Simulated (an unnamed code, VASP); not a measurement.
# LiTa (LiTa in the B2 ordering) in two plane-wave programs

One calculation is typed for both programs; each brings its own data sets. How far apart do they land? The cell is generated by rule, not measured, and may not be a known phase. The cell is taken from a series of runs on this material, whose earlier steps may have relaxed, scaled, displaced or heated it; both programs get it as it stands.

Main program and level: unnamed code; plane waves, with VASP 6.6.1 beside it; PBE.

The structure was built from a prototype and need not be the compound's stable phase.

## 1. The structure

Symmetry: Pm-3m, No. 221, cubic system. The conventional cell has a = 3.402 Å, b = 3.402 Å, c = 3.402 Å, α = 90.00°, β = 90.00°, γ = 90.00°. Li has 8 Ta at 2.95 Å nearest. Nearest to Ta lie 8 Li at 2.95 Å. Farther neighbours are not listed.

Coordinates:

```cif
data_structure
_symmetry_space_group_name_H-M 'P 1'
_symmetry_Int_Tables_number 1
_cell_length_a 3.4024
_cell_length_b 3.4024
_cell_length_c 3.4024
_cell_angle_alpha 90.000
_cell_angle_beta 90.000
_cell_angle_gamma 90.000
_cell_volume 39.39
loop_
_atom_site_label
_atom_site_type_symbol
_atom_site_fract_x
_atom_site_fract_y
_atom_site_fract_z
_atom_site_occupancy
Li1 Li 0.00000 0.00000 0.00000 1
Ta2 Ta 0.50000 0.50000 0.50000 1
```

## 2. The unnamed code: relaxation of cell and atoms, PBE

The unnamed code runs on its PAW soft_1 files.

The relaxed volume is the usual yardstick between codes: in a stiff, nearly cubic crystal its relative difference is about their pressure difference at one cell divided by the bulk modulus.

Contents of input.yaml:

```yaml
crystal:
  lattice:
    - [3.40238, 0.0, 0.0]
    - [0.0, 3.40238, 0.0]
    - [0.0, 0.0, 3.40238]
  atoms:
    - { symbol: Li, position: [0.0, 0.0, 0.0] }
    - { symbol: Ta, position: [0.5, 0.5, 0.5] }
kpoints:
  mp_grid: { grid: [6, 6, 6] }
hamiltonian:
  xc: pbe
  pseudopotentials: { kind: paw, paw: { folder: soft_1 } }
scf:
  occupations: { method: gaussian, width: 0.1 }
output:
  forces: true
  stress: true
  eigenvalues: true
relax:
  adjacent_minimum: "off"
  f_tol: 0.05
  max_steps: 80
  cell: { stress_tol: 0.5 }
```

On the command line:

```console
$ dft run input.yaml --threads 4 --pin off --max-ram 12288MiB --backend cpu --events-out ev --progress --plain --runs-dir out
```

Numbers of over 12 decimals in the logs are rounded to 6 here.

What it wrote:

```text
The last accepted step is kept in <dir> (removed where the run ends without a failure and the disk answers)
Engine: dft, aarch64-unknown-linux-gnu
Pseudopotentials: kind: paw
Pseudopotential: Li, paw, valence charge 3, recommended cutoff 420 eV (normal), soft_1/Li.paw
Pseudopotential: Ta, paw, valence charge 13, recommended cutoff 420 eV (normal), soft_1/Ta.paw
Functional definition: PBE
  parameter kappa = 0.804
  parameter beta = 0.066725
  exchange = pbe_x(kappa = kappa, mu = beta*pi^2/3)
  correlation = pbe_c(beta = beta)
Crystal: 2 atoms, lattice volume = 39.387 Å³
Basis set: ecut = 420 eV, 751 PW (Γ), exchange–correlation on 48×48×48 points (8 copies of the dense FFT grid, shifted against one another)
Bands: 12, of which v1, the nominal top of the filled ones, is band 8 counted from 1 (7 counted from 0)
Symmetry: 48 space group operations
Space group: Pm-3m (ITA 221), of the structure as read, at distance tolerance 3.4e-5 Å
k-points: 20 of 216
Non-local potential: Li, projectors of the file, l = 0: 3, l = 1: 2, l = 2: 1
Non-local potential: Ta, projectors of the file, l = 0: 3, l = 1: 2, l = 2: 2, l = 3: 1
PAW form: soft (Blöchl's): semilocal exchange-correlation on the pseudo side does not see the compensation charge
PAW one-centre angular grid: Li, 110 points (default); XC on 96 Gauss nodes
PAW one-centre angular grid: Ta, 590 points (default); XC on 64 Gauss nodes
Initial density: superposition of atomic densities (chi_scale 0.1, normalization cell, long waves kept (reshape's long-wave potential 0.00 eV rms))
Initial wavefunctions: pseudopotential atomic-orbital guess
Functional: x = pbe(κ = 0.804, μ = 0.219515), c = pbe(β = 0.066725)
SCF iter   1: F=—  HF=-10136.683871 eV  |F-HF|=—  |Δ(HF+E_count)|=         —  Δρ=5.15e-2  dr2=2.11e0  ethr=3.10e-3  ⟨swp⟩=4.3  Hψ=1216  notcnv=0
preconditioner: auto → none  [insulator: Δε(μ)=0.108 eV  Ē_g=4.242 eV  σ=0.100 eV  W_gap=0.54  n_scr=6 (ndim 8)  ℏωp=14.5 eV  f_vac=0.000  D(μ)=1.44/eV (n_scr^D=6)  ε∞_Penn≈12.7]
SCF iter   2: F=—  HF=-10136.058349 eV  |F-HF|=—  |Δ(HF+E_count)|=   6.26e-1  Δρ=1.90e-2  dr2=1.66e-1  ethr=3.10e-3  ⟨swp⟩=2.4  Hψ=607  notcnv=0
SCF iter   3: F=—  HF=-10136.009851 eV  |F-HF|=—  |Δ(HF+E_count)|=   4.85e-2  Δρ=8.26e-3  dr2=1.22e-2  ethr=1.04e-3  ⟨swp⟩=2.1  Hψ=433  notcnv=0
SCF iter   4: F=—  HF=-10136.011572 eV  |F-HF|=—  |Δ(HF+E_count)|=   1.72e-3  Δρ=6.96e-4  dr2=1.47e-4  ethr=7.63e-5  ⟨swp⟩=1.0  Hψ=240  notcnv=0
SCF iter   5: F=—  HF=-10136.011526 eV  |F-HF|=—  |Δ(HF+E_count)|=   4.58e-5  Δρ=2.60e-4  dr2=1.56e-5  ethr=9.16e-7  ⟨swp⟩=2.9  Hψ=415  notcnv=0
SCF iter   6: F=—  HF=-10136.011529 eV  |F-HF|=—  |Δ(HF+E_count)|=   2.51e-6  Δρ=5.88e-5  dr2=9.50e-7  ethr=9.77e-8  ⟨swp⟩=2.0  Hψ=290  notcnv=0
SCF iter   7: F=-10136.011529 eV  HF=-10136.011529 eV  |F-HF|=1.77e-8  |Δ(HF+E_count)|=   2.08e-7  Δρ=1.50e-5  dr2=5.95e-8  ethr=6.25e-10  ⟨swp⟩=4.3  Hψ=807  notcnv=0
SCF 1 converged in 7 iterations: F = -10136.011529 eV  dr2 = 5.95e-8
  greatest PAW one-centre occupation: 1.000 electrons in one spin orbital (limit 2), on the Li atom at site 0 (counted from 0), in its partial waves of l = 0
relax step   1: F+E_penalty+E_count = -10136.01152868 eV  Δ(F+E_penalty+E_count) = +0.000e0 eV  max|allowed force component| = 2.897e-29 eV/Å  Δτ_max = 0.0000 Å  P = -16.527 GPa  Ω = 39.387 Å³  (7 SCF iters, dr2 threshold 1.00e-7 eV, accepted)
[...]
relax step   2: F+E_penalty+E_count = -10136.48653764 eV  Δ(F+E_penalty+E_count) = -4.750e-1 eV  max|allowed force component| = 1.578e-30 eV/Å  Δτ_max = 0.0000 Å  P = -10.153 GPa  Ω = 33.903 Å³  energy of the carried Pulay correction = +4.808e-4 eV  (6 SCF iters, dr2 threshold 2.00e-7 eV, accepted)
[...]
relax step   3: F+E_penalty+E_count = -10136.61285045 eV  Δ(F+E_penalty+E_count) = -1.263e-1 eV  max|allowed force component| = 1.698e-29 eV/Å  Δτ_max = 0.0000 Å  P = +3.923 GPa  Ω = 28.953 Å³  energy of the carried Pulay correction = +9.813e-4 eV  (5 SCF iters, dr2 threshold 2.00e-7 eV, accepted)
[...]
relax step   4: F+E_penalty+E_count = -10136.62443159 eV  Δ(F+E_penalty+E_count) = -1.158e-2 eV  max|allowed force component| = 8.349e-30 eV/Å  Δτ_max = 0.0000 Å  P = -0.710 GPa  Ω = 30.180 Å³  energy of the carried Pulay correction = +8.505e-4 eV  (4 SCF iters, dr2 threshold 2.00e-7 eV, accepted)
[...]
relax step   5: F+E_penalty+E_count = -10136.62490900 eV  Δ(F+E_penalty+E_count) = -4.774e-4 eV  max|allowed force component| = 3.677e-30 eV/Å  Δτ_max = 0.0000 Å  P = -0.009 GPa  Ω = 29.978 Å³  energy of the carried Pulay correction = +8.717e-4 eV  (3 SCF iters, dr2 threshold 2.00e-7 eV, accepted)
[...]
relax step   6: F+E_penalty+E_count = -10136.62430651 eV  Δ(F+E_penalty+E_count) = +6.025e-4 eV  max|allowed force component| = 3.160e-30 eV/Å  Δτ_max = 0.0000 Å  P = -0.018 GPa  Ω = 29.978 Å³  stress off target by 1.76e-2 GPa  SCF on the basis re-selected at this cell (its energy is not comparable with the rows above)  (4 SCF iters)
basis re-selected at this cell: Δ(F+E_penalty+E_count) = +6.025e-4 eV, ΔP = -0.009 GPa vs the last step (what re-selecting the basis moved, of the pressure what is left beyond the Pulay correction that the steps carried, after the strain that the cell walked since its last selection, with what the two solves' SCF thresholds leave and, on support functions, any second-order correction that the steps lacked; it is no m [...]
SCF converged after 4 iterations
Free energy (F): -10136.624307 eV
Harris-Foulkes:  -10136.624307 eV  (|F-HF|=1.46e-10)
Internal energy: -10136.621723 eV  (E = F + TS)
E sigma→0 (E₀):  -10136.623015 eV
Entropy (-TS):   -0.002583 eV (-1.292 meV/atom)
Fermi energy:    12.351936 eV
--- Per-component energies (eV) ---
  E_band       = -245.048553
  E_kinetic    = 408.396010
  E_local      = -824.311563  (includes V_loc(G=0)·N_el)
  E_nonlocal   = -30.068914
  E_hartree    = 282.354386
  E_xc         = -328.858749
  E_vxc        = -243.438826  (∫ρ·V_xc dr)
  E_paw        = -8328.641183  (= ΣΔE_a)
  E_vpaw       = -120.333900  (= ΣTr[D̂ρ^β])
  E_aug_tail   = 0.000344  (compensation charges beyond the density's cutoff)
  E_ewald      = -1315.492055
  E_smearing   = -0.002583  (= −TS)
  E_closure    = 0.000000  (closes the sum)
  Σ components = -10136.624307   (vs F -10136.624307, Δ=0.00e0)
--- Forces (eV/Å), atoms counted from 1 ---
  atom   1  Li    -0.00000000    -0.00000000     0.00000000
  atom   2  Ta     0.00000000     0.00000000    -0.00000000
  max |Σ_I F_I| component: 6.30e-30 eV/Å
--- Stress (GPa, compression-positive) ---
       -0.017626       0.000000       0.000000
        0.000000      -0.017626       0.000000
        0.000000       0.000000      -0.017626
  P = ⅓ Tr σ = -0.0176 GPa (-0.176 kbar)
--- Band table (eV; the first three rows and the last of 20) ---
  k-point 0: bands = [... 4 lower, -21.8378, 5.8034, 10.4180, 10.4180, 15.9654, 15.9654, 15.9654, 19.8584]
  k-point 1: bands = [... 4 lower, -21.8296, 6.2564, 10.5878, 10.7314, 14.9789, 14.9789, 16.0330, 19.0032]
  k-point 2: bands = [... 4 lower, -21.8134, 7.1750, 10.9629, 11.4111, 13.7356, 13.7356, 16.1725, 18.0617]
  k-point 19: bands = [... 4 lower, -22.1204, 9.7223, 9.7223, 9.7223, 17.8589, 17.8589, 18.5332, 18.5332]
--- Relaxed structure (5 steps of the walk, 5 accepted, 1 SCFs on fresh bases) ---
  F+E_penalty+E_count = -10136.62430651 eV   max|allowed force component| = 3.160e-30 eV/Å   (the final SCF, on the basis selected at the relaxed cell)
  cell:  # Å, volume = 29.9782 Å³
    - [3.106478, 0, 0]
    - [0, 3.106478, 0]
    - [0, 0, 3.106478]
  atoms:
    - { symbol: Li, position: [0, 0, 0] }
    - { symbol: Ta, position: [0.5, 0.5, 0.5] }
```

Run time: 1.7 s. Hardware: 4 threads of Arm Neoverse V1, shared host; peak memory 0.29 GiB.

## 3. VASP: relaxation of cell and atoms, PBE

The same cell, functional, mesh and smearing now go to VASP, with its own data sets.

Lines of VASP's logs that name or quote its potential files are left out.

Contents of INCAR:

```
SYSTEM = LiTa
PREC = Accurate
ENCUT = 600
EDIFF = 1E-7
ISMEAR = 0
SIGMA = 0.1
LREAL = .False.
LASPH = .True.
NELM = 80
ALGO = Normal
ISIF = 3
LWAVE = .False.
LCHARG = .False.
GGA = PE
IBRION = 2
NSW = 100
EDIFFG = -0.05
```

Contents of POSCAR:

```
LiTa
1.0
    3.4023800000      0.0000000000      0.0000000000
    0.0000000000      3.4023800000      0.0000000000
    0.0000000000      0.0000000000      3.4023800000
Li Ta
1 1
Direct
    0.0000000000      0.0000000000      0.0000000000
    0.5000000000      0.5000000000      0.5000000000
```

Contents of KPOINTS:

```
Automatic mesh
0
Gamma
  6 6 6
  0 0 0
```

The projector-augmented-wave data sets are Li_sv and Ta_pv (PBE family, release 64).

On the command line:

```console
$ mpirun -np 1 vasp_std > vasp.out
```

What it wrote:

```text
[banner, memory and clock lines left out]
POSCAR found type information on POSCAR LiTa
 POSCAR found :  2 types and       2 ions
 LDA part: xc-table for (Slater+PW92), standard interpolation
 POSCAR, INCAR and KPOINTS ok, starting setup
 FFT: planning ... GRIDC
 FFT: planning ... GRID_SOFT
 FFT: planning ... GRID
 WAVECAR not read
 entering main loop
N       E                     dE             d eps       ncg     rms          rms(c)
DAV:   1     0.735767545434E+02    0.73577E+02   -0.77462E+03   440   0.137E+03
DAV:   2    -0.108060571289E+02   -0.84383E+02   -0.82231E+02   494   0.282E+02
DAV:   3    -0.131213865064E+02   -0.23153E+01   -0.22324E+01   584   0.426E+01
DAV:   4    -0.132756114898E+02   -0.15422E+00   -0.15402E+00   615   0.948E+00
DAV:   5    -0.132780856215E+02   -0.24741E-02   -0.24740E-02   583   0.120E+00    0.743E+00
DAV:   6    -0.118989496270E+02    0.13791E+01   -0.33926E+00   479   0.129E+01    0.201E+00
DAV:   7    -0.118163000123E+02    0.82650E-01   -0.41615E-01   555   0.443E+00    0.594E-01
DAV:   8    -0.118139485391E+02    0.23515E-02   -0.10811E-02   500   0.996E-01    0.152E-01
DAV:   9    -0.118138850728E+02    0.63466E-04   -0.87018E-04   531   0.264E-01    0.440E-02
DAV:  10    -0.118138663715E+02    0.18701E-04   -0.47059E-05   592   0.716E-02    0.162E-02
DAV:  11    -0.118138647430E+02    0.16285E-05   -0.32100E-06   555   0.188E-02    0.285E-03
DAV:  12    -0.118138642650E+02    0.47807E-06   -0.75306E-08   338   0.299E-03    0.834E-04
DAV:  13    -0.118138641078E+02    0.15713E-06   -0.14932E-08   254   0.136E-03    0.135E-04
DAV:  14    -0.118138641095E+02   -0.16694E-08   -0.47853E-09   226   0.683E-04
   1 F= -.11813864E+02 E0= -.11811490E+02  d E =-.118139E+02
       N       E                     dE             d eps       ncg     rms          rms(c)
DAV:   1    -0.205236650634E+02   -0.87098E+01   -0.20191E+02   446   0.162E+02    0.190E+01
DAV:   2    -0.136817734560E+02    0.68419E+01   -0.11394E+01   446   0.401E+01    0.735E+00
DAV:   3    -0.124432381619E+02    0.12385E+01   -0.40856E+00   474   0.212E+01    0.369E+00
DAV:   4    -0.124320101866E+02    0.11228E-01   -0.30151E-01   499   0.428E+00    0.700E-01
DAV:   5    -0.124219685759E+02    0.10042E-01   -0.84972E-02   493   0.319E+00    0.426E-01
DAV:   6    -0.124224349346E+02   -0.46636E-03   -0.22779E-03   525   0.451E-01    0.337E-01
DAV:   7    -0.124227013227E+02   -0.26639E-03   -0.81221E-04   541   0.269E-01    0.291E-02
DAV:   8    -0.124227010743E+02    0.24849E-06   -0.41572E-05   537   0.758E-02    0.123E-02
DAV:   9    -0.124227004684E+02    0.60590E-06   -0.12652E-06   606   0.130E-02    0.592E-03
DAV:  10    -0.124227005978E+02   -0.12947E-06   -0.14631E-06   648   0.107E-02    0.367E-03
DAV:  11    -0.124227003404E+02    0.25747E-06   -0.71736E-08   278   0.307E-03    0.142E-03
DAV:  12    -0.124227001967E+02    0.14362E-06   -0.69126E-08   276   0.248E-03    0.556E-04
DAV:  13    -0.124227002320E+02   -0.35244E-07   -0.46058E-08   220   0.189E-03
   2 F= -.12422700E+02 E0= -.12421396E+02  d E =-.608836E+00
       N       E                     dE             d eps       ncg     rms          rms(c)
DAV:   1    -0.125393693135E+02   -0.11667E+00   -0.28528E+00   446   0.211E+01    0.228E+00
DAV:   2    -0.124479655070E+02    0.91404E-01   -0.19274E-01   446   0.453E+00    0.745E-01
DAV:   3    -0.124367194725E+02    0.11246E-01   -0.37903E-02   507   0.195E+00    0.345E-01
DAV:   4    -0.124363045993E+02    0.41487E-03   -0.24296E-03   561   0.437E-01    0.537E-02
DAV:   5    -0.124363642002E+02   -0.59601E-04   -0.52358E-04   568   0.161E-01    0.419E-02
DAV:   6    -0.124363653914E+02   -0.11913E-05   -0.93394E-06   522   0.264E-02    0.278E-02
DAV:   7    -0.124363677479E+02   -0.23565E-05   -0.35438E-06   673   0.186E-02    0.241E-03
DAV:   8    -0.124363678493E+02   -0.10140E-06   -0.64245E-08   281   0.270E-03    0.184E-03
DAV:   9    -0.124363680877E+02   -0.23842E-06   -0.39846E-08   220   0.199E-03    0.191E-04
DAV:  10    -0.124363680735E+02    0.14229E-07   -0.14435E-08   220   0.101E-03
   3 F= -.12436368E+02 E0= -.12435072E+02  d E =-.622504E+00
[... lines that VASP prints between these steps are left out, but for these:]
 reached required accuracy - stopping structural energy minimisation
```

(Continued in part 2 of 2.)

[Lines on the potential files, build, host, timing and source positions are cut from VASP's logs without a mark.]

[Logs are printed without paths, hosts, clocks, repeated set-up lines and the standing remarks that a program may print on its own settings, such as how far it seeks lower states.]

[Hosts, paths, dates, database ids (printed as entryN), source tags and the programs' standing remarks are cut or masked in the printed files.]

[VASP runs that did not converge can be left out without a line of their own.]
